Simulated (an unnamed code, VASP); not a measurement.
## Cross-check of Pt16S (Pt(111)-(2x2)-S, hcp site) between VASP and the unnamed code

Aim: how closely do two programs agree when they are given the same cell, functional and k mesh? The cell is taken from a series of runs on this material, whose earlier steps may have relaxed, scaled, displaced or heated it; both programs get it as it stands.

Method: plane waves, with VASP 6.6.1 beside it; PBE, in the unnamed code.

## 1. The starting structure

The cell holds 17 atoms: 16 Pt and 1 S. Its edges and angles: a = 5.544 Å, b = 5.544 Å, c = 25.655 Å, α = 90.0°, β = 90.0°, γ = 60.0°. Vacuum lies along c.

## 2. VASP: single point, PBE

A single point takes one fixed geometry, so differences don't come from the geometry; what else differs is listed under the comparison.

Lines of VASP's logs that name or quote its potential files are left out.

Contents of INCAR:

```
SYSTEM = Pt16S
PREC = Accurate
ENCUT = 400
EDIFF = 1E-06
NELM = 120
ISMEAR = -1
SIGMA = 0.05
LREAL = .FALSE.
ALGO = Normal
GGA = PE
NBANDS = 102
LASPH = .TRUE.
LORBIT = 11
LWAVE = .FALSE.
LCHARG = .FALSE.
ISIF = 2
LDIPOL = .TRUE.
IDIPOL = 3
DIPOL = 0.5 0.5 0.477
LVHAR = .TRUE.
GGA_COMPAT = .FALSE.
NELMDL = -8
KPAR = 4
```

Contents of POSCAR:

```
Pt16S
1.0
    5.5437171645      0.0000000000      0.0000000000
    2.7718585823      4.8009998959      0.0000000000
    0.0000000000      0.0000000000     25.6549427156
Pt S
16 1
Direct
    1.0000000000      1.0000000000      0.3313201707
    1.0000000000      0.5000000000      0.3313201707
    0.5000000000      1.0000000000      0.3313201707
    0.5000000000      0.5000000000      0.3313201707
    0.1666666666      0.1666666666      0.4195375984
    0.1666666666      0.6666666666      0.4195375984
    0.6666666666      0.1666666666      0.4195375984
    0.6666666666      0.6666666666      0.4195375984
    0.3333333333      0.3333333333      0.5089392465
    0.3362870194      0.8318564903      0.5104331353
    0.8318564903      0.3362870194      0.5104331353
    0.8318564903      0.8318564903      0.5104331353
    1.0000000000      1.0000000000      0.5988514357
    0.9929387754      0.5035306123      0.6037900401
    0.5035306123      0.9929387754      0.6037900401
    0.5035306123      0.5035306123      0.6037900401
    0.3333333333      0.3333333333      0.6655586489
```

Contents of KPOINTS:

```
Automatic mesh
0
Gamma
12 12 1
0 0 0
```

PAW data sets: Pt and S (PBE family, release 64).

Started as:

```sh
> mpirun -np 4 vasp_std
```

Numbers of over 12 decimals in the logs are rounded to 6 here.

Log:

```text
[banner, memory and clock lines left out]
running    4 mpi-ranks, on    1 nodes
 distrk:  each k-point on    1 cores,    4 groups
 distr:  one band on    1 cores,    1 groups

 POSCAR found type information on POSCAR PtS
 POSCAR found :  2 types and      17 ions
|                                                                             |
|               ----> ADVICE to this user running VASP <----                  |
|                                                                             |
|     You have a (more or less) 'large supercell' and for larger cells it     |
|     might be more efficient to use real-space projection operators.         |
|     Therefore, try LREAL= Auto in the INCAR file.                           |
|     Mind: For very accurate calculation, you might also keep the            |
|     reciprocal projection scheme (i.e. LREAL=.FALSE.).                      |
|                                                                             |

 LDA part: xc-table for (Slater+PW92), standard interpolation
 POSCAR, INCAR and KPOINTS ok, starting setup
 FFT: planning ... GRIDC
 FFT: planning ... GRID_SOFT
 FFT: planning ... GRID
 WAVECAR not read
 entering main loop
       N       E                     dE             d eps       ncg     rms          rms(c)
DAV:   1     0.102743145708E+04    0.10274E+04   -0.64296E+04  3876   0.113E+03
DAV:   2    -0.292959687773E+02   -0.10567E+04   -0.97820E+03  4704   0.261E+02
DAV:   3    -0.102331737039E+03   -0.73036E+02   -0.67308E+02  4528   0.646E+01
DAV:   4    -0.104916825479E+03   -0.25851E+01   -0.25405E+01  4736   0.121E+01
DAV:   5    -0.105003510637E+03   -0.86685E-01   -0.86583E-01  4874   0.225E+00
DAV:   6    -0.105006524981E+03   -0.30143E-02   -0.30134E-02  5090   0.397E-01
DAV:   7    -0.105006626767E+03   -0.10179E-03   -0.10177E-03  4930   0.702E-02
DAV:   8    -0.105006630991E+03   -0.42240E-05   -0.42238E-05  4760   0.134E-02    0.458E+01
DAV:   9    -0.107779420315E+03   -0.27728E+01   -0.33598E+01  4318   0.267E+01    0.418E+01
DAV:  10    -0.181778196634E+03   -0.73999E+02   -0.17936E+02  5870   0.932E+01    0.692E+01
DAV:  11    -0.136816494254E+03    0.44962E+02   -0.15446E+02  5146   0.464E+01    0.512E+01
DAV:  12    -0.117907742008E+03    0.18909E+02   -0.45549E+01  4528   0.321E+01    0.321E+01
DAV:  13    -0.116249251057E+03    0.16585E+01   -0.38959E+01  4196   0.294E+01    0.318E+01
DAV:  14    -0.102590661941E+03    0.13659E+02   -0.38903E+01  4118   0.209E+01    0.142E+01
[...]
DAV:  35    -0.986888212121E+02   -0.38971E-04   -0.16105E-06  3016   0.397E-03    0.749E-03
DAV:  36    -0.986888730549E+02   -0.51843E-04   -0.30048E-06  3172   0.589E-03    0.568E-03
DAV:  37    -0.986889266374E+02   -0.53582E-04   -0.33341E-06  3536   0.412E-03    0.800E-03
DAV:  38    -0.986889421527E+02   -0.15515E-04   -0.88830E-07  2862   0.261E-03    0.592E-03
DAV:  39    -0.986889547662E+02   -0.12614E-04   -0.11454E-06  3098   0.246E-03    0.304E-03
DAV:  40    -0.986889644606E+02   -0.96944E-05   -0.80380E-07  2882   0.221E-03    0.894E-04
DAV:  41    -0.986889684292E+02   -0.39686E-05   -0.25750E-07  2648   0.128E-03    0.151E-03
DAV:  42    -0.986889693462E+02   -0.91703E-06   -0.84804E-08  2394   0.665E-04
   1 F= -.98688969E+02 E0= -.98574513E+02  d E =-.228914E+00
```

Hardware: 4 MPI ranks of AMD EPYC 9R45 (Zen 5), shared host.

From OUTCAR (step 2):

```text
ion  position               nearest neighbor table
   1  0.000  0.000  0.331-   5 2.77   7 2.77   6 2.77   3 2.77   3 2.77   4 2.77   4 2.77   2 2.77
                             2 2.77
   2  0.000  0.500  0.331-   6 2.77   8 2.77   5 2.77   4 2.77   4 2.77   3 2.77   3 2.77   1 2.77
                             1 2.77
   3  0.500  0.000  0.331-   7 2.77   5 2.77   8 2.77   1 2.77   1 2.77   2 2.77   2 2.77   4 2.77
                             4 2.77
   4  0.500  0.500  0.331-   8 2.77   6 2.77   7 2.77   2 2.77   2 2.77   1 2.77   1 2.77   3 2.77
                             3 2.77
   5  0.167  0.167  0.420-   1 2.77   3 2.77   2 2.77   7 2.77   7 2.77   8 2.77   8 2.77   6 2.77
                             6 2.77   9 2.80  11 2.83  10 2.83
   6  0.167  0.667  0.420-   2 2.77   4 2.77   1 2.77   8 2.77   8 2.77   7 2.77   7 2.77   5 2.77
                             5 2.77   9 2.80  12 2.83  10 2.83
   7  0.667  0.167  0.420-   3 2.77   1 2.77   4 2.77   5 2.77   5 2.77   6 2.77   6 2.77   8 2.77
                             8 2.77   9 2.80  12 2.83  11 2.83
   8  0.667  0.667  0.420-   4 2.77   2 2.77   3 2.77   6 2.77   6 2.77   5 2.77   5 2.77   7 2.77
                             7 2.77  10 2.82  11 2.82  12 2.82
   9  0.333  0.333  0.509-  11 2.77  10 2.77  12 2.77  12 2.77  11 2.77  10 2.77   7 2.80   6 2.80
                             5 2.80  14 2.93  15 2.93  16 2.93
  10  0.336  0.832  0.510-  12 2.75  11 2.75   9 2.77   9 2.77  13 2.78  12 2.80  11 2.80   8 2.82
                             5 2.83   6 2.83  15 2.87  16 2.87
  11  0.832  0.336  0.510-  10 2.75  12 2.75   9 2.77   9 2.77  13 2.78  10 2.80  12 2.80   8 2.82
                             5 2.83   7 2.83  16 2.87  14 2.87
  12  0.832  0.832  0.510-  10 2.75  11 2.75   9 2.77   9 2.77  13 2.78  10 2.80  11 2.80   8 2.82
                             6 2.83   7 2.83  15 2.87  14 2.87
  13  0.000  0.000  0.599-  15 2.77  15 2.77  16 2.77  16 2.77  14 2.77  14 2.77  10 2.78  12 2.78
                            11 2.78
  14  0.993  0.504  0.604-  17 2.28  16 2.71  15 2.71  13 2.77  13 2.77  16 2.83  15 2.83  11 2.87
                            12 2.87   9 2.93
  15  0.504  0.993  0.604-  17 2.28  14 2.71  16 2.71  13 2.77  13 2.77  14 2.83  16 2.83  12 2.87
                            10 2.87   9 2.93
  16  0.504  0.504  0.604-  17 2.28  14 2.71  15 2.71  13 2.77  13 2.77  14 2.83  15 2.83  11 2.87
                            10 2.87   9 2.93
  17  0.333  0.333  0.666-  14 2.28  15 2.28  16 2.28

  LATTYP: Found a hexagonal cell.
 ALAT       =     5.5437171646
 C/A-ratio  =     4.6277510115

 Subroutine GETGRP returns: Found  6 space group operations
 (whereof  6 operations were pure point group operations)

The static configuration has the point symmetry C_3v.

 Found     19 irreducible k-points:

   k-points           NKPTS =     19   k-points in BZ     NKDIM =     19   number of bands    NBANDS=    102

   dimension x,y,z NGX =    36 NGY =   36 NGZ =  168
   dimension x,y,z NGXF=    72 NGYF=   72 NGZF=  336

   ENCUT  =  400.0 eV  29.40 Ry    5.42 a.u.   9.04  9.04 41.84*2*pi/ulx,y,z

   NELECT =     166.0000    total number of electrons

 k-points in reciprocal lattice and weights: Automatic mesh
   0.00000000  0.00000000  0.00000000       0.007
   0.08333333  0.00000000  0.00000000       0.042
   0.16666667  0.00000000  0.00000000       0.042
   0.25000000  0.00000000  0.00000000       0.042
   0.33333333  0.00000000  0.00000000       0.042
   0.41666667  0.00000000  0.00000000       0.042
   0.50000000  0.00000000  0.00000000       0.021
   0.16666667  0.08333333  0.00000000       0.042
   0.25000000  0.08333333  0.00000000       0.083
[...]
-0.41666667  0.25000000  0.00000000       0.083
  -0.33333333  0.33333333  0.00000000       0.014

 dipolmoment           0.000000      0.000000     -0.106981 electrons x Angstroem

 average (electrostatic) potential at core
       1 -72.9085       2 -72.8678       3 -72.8678       4 -72.8678       5 -73.2736
       6 -73.2736       7 -73.2736       8 -73.3729       9 -73.1740      10 -73.2481
      11 -73.2481      12 -73.2481      13 -72.7738      14 -73.4764      15 -73.4764
      16 -73.4764      17 -92.2480

 E-fermi :   0.7939

 k-point     1 :       0.0000    0.0000    0.0000
  band No.  band energies     occupation
    ...
     69       0.5703      1.97740
     70       0.5760      1.97468
     71       0.5760      1.97468
     72       0.7085      1.69271
     73       0.7085      1.69271
     74       0.8555      0.45172
     75       0.8836      0.28493
     76       0.9718      0.05540
     77       0.9718      0.05540
     78       1.0012      0.03116
    ...

 k-point     2 :       0.0833    0.0000    0.0000
  band No.  band energies     occupation
    ...
     72       0.5619      1.98085
     73       0.6335      1.92228
     74       0.7091      1.69000
     75       0.7364      1.51884
     76       0.8230      0.71654
     77       0.8715      0.34960
     78       0.9165      0.15835
     79       0.9368      0.10842
     80       1.0089      0.02674
     81       1.0155      0.02351
    ...

 k-point     3 :       0.1667    0.0000    0.0000
  band No.  band energies     occupation
    ...
     77       0.6612      1.86853
     78       0.7058      1.70695
     79       0.7291      1.56978
     80       0.7355      1.52525
     81       0.8171      0.77142
     82       0.8851      0.27750
     83       0.9206      0.14693
     84       0.9829      0.04461
     85       1.0322      0.01688
     86       1.1000      0.00438
    ...

  Total       -3.1246345     -3.1246345      3.9023192     -0.0000000     -0.0000000     -0.0000000
  in kB       -7.3317220     -7.3317220      9.1565014     -0.0000000     -0.0000000     -0.0000000
  external PRESSURE =      -1.8356475 kB  Pullay stress =       0.0000000 kB

  energy-cutoff  :      400.00
  volume of cell :      682.82
      direct lattice vectors                 reciprocal lattice vectors
     5.543717165  0.000000000  0.000000000     0.180384383 -0.104144972  0.000000000
     2.771858582  4.800999896  0.000000000     0.000000000  0.208289944  0.000000000
     0.000000000  0.000000000 25.654942716     0.000000000  0.000000000  0.038978844

 POSITION                                       TOTAL-FORCE (eV/Angst)
 -----------------------------------------------------------------------------------
      0.00000      0.00000      8.50000        -0.000000     -0.000000     -0.453969
      1.38593      2.40050      8.50000        -0.051539      0.029756     -0.546158
      2.77186      0.00000      8.50000        -0.000000     -0.059512     -0.546158
      4.15779      2.40050      8.50000         0.051539      0.029756     -0.546158
      1.38593      0.80017     10.76321        -0.074975     -0.043287      0.466799
      2.77186      3.20067     10.76321         0.000000      0.086574      0.466799
      4.15779      0.80017     10.76321         0.074975     -0.043287      0.466799
      5.54372      3.20067     10.76321        -0.000000     -0.000000      0.741020
      2.77186      1.60033     13.05681        -0.000000     -0.000000      0.034367
      4.17007      3.99374     13.09513         0.015048     -0.008688      0.019928
      5.54372      1.61451     13.09513         0.000000      0.017375      0.019928
      6.91737      3.99374     13.09513        -0.015048     -0.008688      0.019928
      0.00000      0.00000     15.36350        -0.000000     -0.000000     -0.055763
      6.90029      2.41745     15.49020         0.030430     -0.017569      0.007636
      5.54372      4.76710     15.49020         0.000000      0.035138      0.007636
      4.18715      2.41745     15.49020        -0.030430     -0.017569      0.007636
      2.77186      1.60033     17.07487        -0.000000      0.000000     -0.110269
 -----------------------------------------------------------------------------------
    total drift:                                0.000000      0.000000      0.000312

  FREE ENERGIE OF THE ION-ELECTRON SYSTEM (eV)
  ---------------------------------------------------
  free  energy   TOTEN  =       -98.6889693462 eV

  energy  without entropy=      -98.4600557525  energy(sigma->0) =      -98.57451255

 vacuum level on the upper side and lower side of the slab         5.759         6.486

 total charge
# of ion       s       p       d       tot
------------------------------------------
    1        0.637   0.473   8.012   9.122
    2        0.638   0.473   8.016   9.126
    3        0.638   0.473   8.016   9.126
    4        0.638   0.473   8.016   9.126
    5        0.623   0.586   8.039   9.248
    6        0.623   0.586   8.039   9.248
    7        0.623   0.586   8.039   9.248
    8        0.626   0.593   8.018   9.237
    9        0.612   0.553   8.038   9.202
   10        0.624   0.572   8.030   9.227
   11        0.624   0.572   8.030   9.227
   12        0.624   0.572   8.030   9.227
   13        0.614   0.461   8.079   9.153
   14        0.652   0.590   8.034   9.276
   15        0.652   0.590   8.034   9.276
   16        0.652   0.590   8.034   9.276
   17        1.364   2.226   0.000   3.590
--------------------------------------------------
tot         11.463  10.969 128.504 150.935

[... 3 further parts left out ...]
```

(Continued in part 2 of 2.)

[Lines on the potential files, build, host, timing and source positions are cut from VASP's logs without a mark.]

[Logs are printed without paths, hosts, clocks, repeated set-up lines and the standing remarks that a program may print on its own settings, such as how far it seeks lower states.]

[Hosts, paths, dates, database ids (printed as entryN), source tags and the programs' standing remarks are cut or masked in the printed files.]

[VASP runs that did not converge can be left out without a line of their own.]
